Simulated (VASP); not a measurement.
Zr4CoS8, 13 atoms in the cell. The cell holds a slab with vacuum, 13 atoms: a = 7.360 Å, b = 7.360 Å, c = 14.900 Å, α = 90.00°, β = 90.00°, γ = 120.00°. The cell was built by a generator and needn't be a form met in nature.

| Quantity | Value |
| --- | --- |
| Program | VASP 6.6.1 |
| Task | single point |
| Functional | PBE |
| Potentials or basis | VASP PAW PBE potentials, release 64 (Zr_sv, S, Co) |
| Cutoff | 520 eV |
| k mesh | 2 × 2 × 1 |
| Occupations | fermi-dirac, width 0.05 eV |
| Spin | collinear spin, typed start |
| Starting moments | [0.0, 0.0, -0.07, 0.0, 0.0, 0.0, 0.0, 0.0, 0.0, 0.0, 0.0, 0.0, 1.18] μB |
| Dipole correction | no |
| Further INCAR settings | ALGO = Fast; EDIFF = 1e-06; NBANDS = 68 |

Potentials or basis: VASP PAW PBE potentials, release 64 (Zr_sv, S, Co).

Launch:

```sh
$ cat potpaw_PBE.64/Zr_sv/POTCAR potpaw_PBE.64/S/POTCAR potpaw_PBE.64/Co/POTCAR > POTCAR
$ mpirun -np 1 vasp_std > vasp.out
```

Hardware: 1 thread of Intel(R) Xeon(R) 6975P-C (Granite Rapids), on a shared host.

Q: How long does it take, and how much memory?

A: Run time: 17 min on 1 thread of Intel(R) Xeon(R) 6975P-C (Granite Rapids), on a shared host, peak memory 1.1 GiB. Counts: scf iterations 36, k points 4.
